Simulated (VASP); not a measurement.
# GdCl3 (Fm-3m) in VASP: single point with PBEsol

Aim: the single point of GdCl3 with PBEsol.

Everything below comes from runs of VASP 6.6.1. Logs are shortened: lines on timing, memory, paths and dates and some standing lists are left out, and cuts for length are marked.

## (1) The cell of the first run

It takes space group Fm-3m (No. 225, cubic). The conventional cell has a = 6.934 Å, b = 6.934 Å, c = 6.934 Å, α = 90.00°, β = 90.00°, γ = 90.00°. Gd (site symmetry m-3m) has 14 Cl at 3.00 to 3.47 Å within 4.0 Å. Cl (site symmetry m-3m) has 8 Cl at 3.00 Å and 6 Gd at 3.47 Å within 4.0 Å. Within 4.0 Å of Cl (site symmetry -43m) lie 4 Gd at 3.00 Å and 10 Cl at 3.00 to 3.47 Å.

## (2) Single point, PBEsol, collinear spin, ferromagnetic start (volume scaled by 1.040)

The input, INCAR:

```
SYSTEM = GdCl3
ALGO     = Normal         ! electronic algorithm
EDIFF    = 1E-6           ! SCF threshold, eV
ENCUT    = 520            ! plane-wave cutoff, eV
GGA      = PS             ! functional
ISIF     = 2              ! what is computed and relaxed
ISMEAR   = 0              ! smearing method
ISPIN    = 2              ! spin polarisation
LASPH    = .True.         ! aspherical terms in the spheres
LCHARG   = .True.         ! write CHGCAR
LELF     = .True.         ! ELF
LMAXMIX  = 6              ! l up to which the mixer works
LORBIT   = 11             ! projections on sites
LREAL    = .False.        ! projectors in reciprocal space
LVHAR    = .True.       
LWAVE    = .False.        ! write WAVECAR
MAGMOM   = 7.57 0 0 0     ! initial moments
NBANDS   = 32             ! bands
NELM     = 150            ! most SCF steps
PREC     = Accurate       ! precision mode
SIGMA    = 0.05           ! smearing width, eV
```

The input, KPOINTS:

```
k-points
0
Gamma
  8 8 8
  0 0 0
```

The input, POSCAR:

```
GdCl3
1.0
    0.0000000000      3.4668364276      3.4668364276
    3.4668364276      0.0000000000      3.4668364276
    3.4668364276      3.4668364276      0.0000000000
Gd Cl
1 3
Direct
    0.0000000000      0.0000000000      0.0000000000
    0.5000000000      0.5000000000      0.5000000000
    0.2500000000      0.2500000000      0.2500000000
    0.7500000000      0.7500000000      0.7500000000
```

Potentials or basis: VASP PAW PBE potentials, release 64 (Gd, Cl).

Command:

```
> cat potpaw_PBE.64/Gd/POTCAR potpaw_PBE.64/Cl/POTCAR > POTCAR
> mpirun -np 1 vasp_std > vasp.out
```

OUTCAR:

```text
SYSTEM = GdCl3
   EDIFF = 1E-6
   ENCUT = 520
   GGA = PS
   ISIF = 2
   ISMEAR = 0
   ISPIN = 2
   LASPH = .True.
   LORBIT = 11
   LREAL = .False.
   NELM = 150
   PREC = Accurate

 ion  position               nearest neighbor table
   1  0.000  0.000  0.000-   4 3.00   4 3.00   4 3.00   3 3.00   3 3.00   3 3.00   4 3.00   3 3.00

   2  0.500  0.500  0.500-
   3  0.250  0.250  0.250-   1 3.00   1 3.00   1 3.00   1 3.00
   4  0.750  0.750  0.750-   1 3.00   1 3.00   1 3.00   1 3.00

  LATTYP: Found a face centered cubic cell.
 ALAT       =     6.9336728552

  Lattice vectors:

 A1 = (   0.0000000000,   3.4668364276,   3.4668364276)
 A2 = (   3.4668364276,   0.0000000000,   3.4668364276)
 A3 = (   3.4668364276,   3.4668364276,   0.0000000000)

Analysis of symmetry for initial positions (statically):
=====================================================================
 Subroutine PRICEL returns:
 Original cell was already a primitive cell.

 Routine SETGRP: Setting up the symmetry group for a
 face centered cubic supercell.

 Subroutine GETGRP returns: Found 48 space group operations
 (whereof 48 operations were pure point group operations)
 out of a pool of 48 trial point group operations.

The static configuration has the point symmetry O_h .

Analysis of symmetry for dynamics (positions and initial velocities):
=====================================================================
 Subroutine PRICEL returns:
 Original cell was already a primitive cell.

 Routine SETGRP: Setting up the symmetry group for a
 face centered cubic supercell.

 Subroutine GETGRP returns: Found 48 space group operations
 (whereof 48 operations were pure point group operations)
 out of a pool of 48 trial point group operations.

The dynamic configuration has the point symmetry O_h .

Analysis of structural, dynamic, and magnetic symmetry:
=====================================================================
 Subroutine PRICEL returns:
 Original cell was already a primitive cell.

 Routine SETGRP: Setting up the symmetry group for a
 face centered cubic supercell.

 Subroutine GETGRP returns: Found 48 space group operations
 (whereof 48 operations were pure point group operations)
 out of a pool of 48 trial point group operations.

The overall configuration has the point symmetry O_h .

 Subroutine INISYM returns: Found 48 space group operations
 (whereof 48 operations are pure point group operations),
 and found     1 'primitive' translations

----------------------------------------------------------------------------------------

                                     Primitive cell

  volume of cell :      83.3355

  direct lattice vectors                    reciprocal lattice vectors
     0.000000000  3.466836428  3.466836428    -0.144223707  0.144223707  0.144223707
     3.466836428  0.000000000  3.466836428     0.144223707 -0.144223707  0.144223707
     3.466836428  3.466836428  0.000000000     0.144223707  0.144223707 -0.144223707

  length of vectors
     4.902847094  4.902847094  4.902847094     0.249802788  0.249802788  0.249802788

  position of ions in fractional coordinates (direct lattice)
     0.000000000  0.000000000  0.000000000
     0.500000000  0.500000000  0.500000000
     0.250000000  0.250000000  0.250000000
     0.750000000  0.750000000  0.750000000

  ion indices of the primitive-cell ions
   primitive index   ion index
                 1           1
                 2           2
                 3           3
                 4           4

----------------------------------------------------------------------------------------

 KPOINTS: k-points

Automatic generation of k-mesh.
 Grid dimensions read from file:
 generate k-points for:    8    8    8

 Generating k-lattice:

  Cartesian coordinates                     Fractional coordinates (reciprocal lattice)
    -0.018027963  0.018027963  0.018027963     0.125000000  0.000000000  0.000000000
     0.018027963 -0.018027963  0.018027963     0.000000000  0.125000000  0.000000000
     0.018027963  0.018027963 -0.018027963     0.000000000  0.000000000  0.125000000

  Length of vectors
     0.031225348  0.031225348  0.031225348

  Shift w.r.t. Gamma in fractional coordinates (k-lattice)
     0.000000000  0.000000000  0.000000000

 Subroutine IBZKPT returns following result:
 ===========================================

 Found     29 irreducible k-points:

 Following reciprocal coordinates:
            Coordinates               Weight
  0.000000  0.000000  0.000000      1.000000
  0.125000  0.000000  0.000000      8.000000
  0.250000  0.000000  0.000000      8.000000
  0.375000  0.000000  0.000000      8.000000
  0.500000  0.000000  0.000000      4.000000
  0.125000  0.125000  0.000000      6.000000
[... 16 lines left out ...]
  0.500000  0.250000  0.125000     48.000000
 -0.375000  0.250000  0.125000     24.000000
 [... further k-points ...]
   k-points           NKPTS =     29   k-points in BZ     NKDIM =     29   number of bands    NBANDS=     32
   number of dos      NEDOS =    301   number of ions     NIONS =      4
   total plane-waves  NPLWV =  46656
   dimension x,y,z NGX =    36 NGY =   36 NGZ =   36
   dimension x,y,z NGXF=    72 NGYF=   72 NGZF=   72
   ions per type =               1   3
   NGX,Y,Z   is equivalent  to a cutoff of  12.21, 12.21, 12.21 a.u.
   NGXF,Y,Z  is equivalent  to a cutoff of  24.41, 24.41, 24.41 a.u.
 SYSTEM =  GdCl3
   PREC   = accura    normal or accurate (medium, high low for compatibility)
   ISTART =      0    job   : 0-new  1-cont  2-samecut
   ICHARG =      2    charge: 1-file 2-atom 10-const
   ISPIN  =      2    spin polarized calculation?
   LNONCOLLINEAR =      F non collinear calculations
   LSORBIT =      F    spin-orbit coupling
   LASPH  =      T    aspherical Exc in radial PAW
   ENCUT  =  520.0 eV  38.22 Ry    6.18 a.u.   9.12  9.12  9.12*2*pi/ulx,y,z
   NELM   =    150;   NELMIN=  2; NELMDL= -5     # of ELM steps
   EDIFF  = 0.1E-05   stopping-criterion for ELM
   LREAL  =      F    real-space projection
   EDIFFG = 0.1E-04   stopping-criterion for IOM
   NSW    =      0    number of steps for IOM
   IBRION =     -1    ionic relax: 0-MD 1-quasi-New 2-CG
   NFREE  =      0    steps in history (QN), initial steepest desc. (CG)
   ISIF   =      2    stress and relaxation
   ISYM   =      2    0-nonsym 1-usesym 2-fastsym
   POTIM  = 0.5000    time-step for ionic-motion
   TEBEG  =    0.0;   TEEND  =   0.0 temperature during run
   PSTRESS=    0.0 pullay stress
   NELECT =      39.0000    total number of electrons
   NUPDOWN=      -1.0000    fix difference up-down
   EMIN   =  10.00;   EMAX   =-10.00  energy-range for DOS
   EFERMI =   0.00;   METHOD = LEGACY
   ISMEAR =     0;   SIGMA  =   0.05  broadening in eV -4-tet -1-fermi 0-gaus
   EFERMI_NEDOS =   21; number of points for ismear=-14 and -15
   IALGO  =     38    algorithm
   IMIX   =      4    mixing-type and parameters
     AMIX     =   0.40;   BMIX     =  1.00
     AMIX_MAG =   1.60;   BMIX_MAG =  1.00
  volume/ion in A,a.u.               =      20.83       140.59
  Fermi-wavevector in a.u.,A,eV,Ry     =   1.271022  2.401883 21.980165  1.615497
  Thomas-Fermi vector in A             =   2.403978
   LORBIT       =     11    0 simple, 1 ext, 2 COOP (PROOUT), +10 PAW based schemes
   GGA     = PS    functional components
   LHFCALC =     F    Hartree Fock is set to
   AEXX    =    0.0000 exact exchange contribution
   IVDW    =     0    specifies the selected vdW correction
   LEPSILON=     F    determine dielectric tensor
   LRPA    =     F    only Hartree local field effects (RPA)
 spin polarized calculation
 Gauss-broadening in eV      SIGMA  =   0.05
  energy-cutoff  :      520.00
  volume of cell :       83.34
 maximum number of plane-waves:      2272
   NGX = 19   NGY = 19   NGZ = 19

 number of electron      38.9999996 magnetization       7.0006818

 Free energy of the ion-electron system (eV)
  ---------------------------------------------------
  ext. energy  EPLUGINS =         0.00000000
  ---------------------------------------------------
  free energy    TOTEN  =       -25.35656647 eV

  energy without entropy =      -25.35656647  energy(sigma->0) =      -25.35656647

 E-fermi :   3.6878     XC(G=0): -10.4750

 val. band max:        3.4750248684   @ k =   0.5000   0.5000   0.0000
 cond. band min:       4.2921065745   @ k =   0.5000   0.5000   0.0000
 fundamental gap:      0.8170817061
 Fermi energy:         3.6878405066

 spin component 1

 k-point     1 :       0.0000    0.0000    0.0000
  band No.  band energies     occupation
      1     -41.5095      1.00000
      2     -18.7756      1.00000
      3     -18.7756      1.00000
      4     -18.7756      1.00000
      5     -11.9307      1.00000
      6     -10.4391      1.00000
[... 805 lines left out ...]
     30      12.2863      0.00000
     31      12.5812      0.00000

 [... further k-points ...]

 spin component 2

 k-point     1 :       0.0000    0.0000    0.0000
  band No.  band energies     occupation
      1     -38.4159      1.00000
      2     -16.5775      1.00000
      3     -16.5775      1.00000
      4     -16.5775      1.00000
      5     -11.9025      1.00000
      6     -10.4290      1.00000
[... 805 lines left out ...]
     30      12.5621      0.00000
     31      12.8640      0.00000

 [... further k-points ...]

 [bands above 31 left out]

------------------------ aborting loop because EDIFF is reached ----------------------------------------

  FORCE on cell =-STRESS in cart. coord.  units (eV):
  Direction    XX          YY          ZZ          XY          YZ          ZX
  --------------------------------------------------------------------------------------
  -------------------------------------------------------------------------------------
  Total       -1.3443282     -1.3443282     -1.3443282      0.0000000      0.0000000      0.0000000
  in kB      -25.8455529    -25.8455529    -25.8455529      0.0000000      0.0000000      0.0000000
  external PRESSURE =     -25.8455529 kB  Pullay stress =       0.0000000 kB

 VOLUME and BASIS-vectors are now :
 -----------------------------------------------------------------------------
  energy-cutoff  :      520.00
  volume of cell :       83.34
      direct lattice vectors                 reciprocal lattice vectors
     0.000000000  3.466836428  3.466836428    -0.144223707  0.144223707  0.144223707
     3.466836428  0.000000000  3.466836428     0.144223707 -0.144223707  0.144223707
     3.466836428  3.466836428  0.000000000     0.144223707  0.144223707 -0.144223707

 POSITION                                       TOTAL-FORCE (eV/Angst)
 -----------------------------------------------------------------------------------
      0.00000      0.00000      0.00000        -0.000000     -0.000000      0.000000
      3.46684      3.46684      3.46684        -0.000000     -0.000000      0.000000
      1.73342      1.73342      1.73342        -0.000000     -0.000000     -0.000000
      5.20025      5.20025      5.20025         0.000000      0.000000      0.000000
 -----------------------------------------------------------------------------------
    total drift:                               -0.000000      0.000000      0.000000

  FREE ENERGIE OF THE ION-ELECTRON SYSTEM (eV)
  ---------------------------------------------------
  free  energy   TOTEN  =       -25.3565664706 eV

  energy  without entropy=      -25.3565664706  energy(sigma->0) =      -25.35656647

 total charge

# of ion       s       p       d       f       tot
--------------------------------------------------
    1        2.003   5.590   0.303   7.062  14.958
    2        1.602   3.493   0.000   0.000   5.096
    3        1.596   3.492   0.000   0.000   5.088
    4        1.596   3.492   0.000   0.000   5.088
--------------------------------------------------
tot          6.797  16.069   0.303   7.062  30.230

 magnetization (x)

# of ion       s       p       d       f       tot
--------------------------------------------------
    1       -0.007  -0.077   0.039   6.787   6.741
    2        0.001   0.028   0.000   0.000   0.028
    3        0.000   0.005   0.000   0.000   0.005
    4        0.000   0.005   0.000   0.000   0.005
--------------------------------------------------
tot         -0.006  -0.040   0.039   6.787   6.780
```

It took 7.2 min on 1 thread of Intel Xeon Platinum 8259CL at 2.50GHz (Skylake/Cascade Lake), shared host; peak memory 0.32 GiB.

Results:

- Free energy: -25.3566 eV
- Pressure: -2.6 GPa
- Band gap on the k mesh: 0.82 eV, direct
- Net moment: 7.00 μB per cell
- Site moments: Gd +6.74; Cl +0.03, +0.01 μB
- Valence electrons inside the program's atomic spheres: Gd 14.96; Cl 5.10, 5.09

Levels at points of the mesh, in eV from the valence-band top:
Spin up:
```csv
k point,band 20,band 21,band 22,band 23,band 24,band 25,band 26,band 27
"(0.00, 0.00, 0.00)",-2.76,-0.65,-0.65,-0.65,2.22,2.22,4.39,5.51
"(0.50, 0.00, 0.00)",-2.37,-0.77,-0.77,-0.26,3.81,4.09,4.09,4.99
"(0.50, 0.50, 0.00)",-1.47,-1.40,0.00,0.00,2.88,3.21,3.36,4.21
```
Spin down:
| k point | band 12 | band 13 | band 14 | band 15 | band 16 | band 17 | band 18 | band 19 | band 20 | band 21 |
| --- | --- | --- | --- | --- | --- | --- | --- | --- | --- | --- |
| (0.00, 0.00, 0.00) | -2.90 | -2.90 | -0.58 | -0.58 | -0.58 | 0.87 | 0.88 | 0.88 | 0.88 | 0.94 |
| (0.50, 0.00, 0.00) | -2.77 | -2.47 | -0.67 | -0.67 | -0.22 | 0.82 | 0.83 | 0.83 | 0.88 | 0.91 |
| (0.50, 0.50, 0.00) | -2.06 | -1.60 | -1.45 | -0.13 | -0.13 | 0.82 | 0.87 | 0.88 | 0.88 | 0.99 |

Caveat: the PAW data sets were made with another functional, which shifts forces and pressure a little; spin-orbit coupling is left out, which moves the levels of the heavy elements; a cell with one magnetic atom can't hold antiferromagnetic order, which such compounds often take; without U or exact exchange the f levels are misplaced, which can shift volumes.
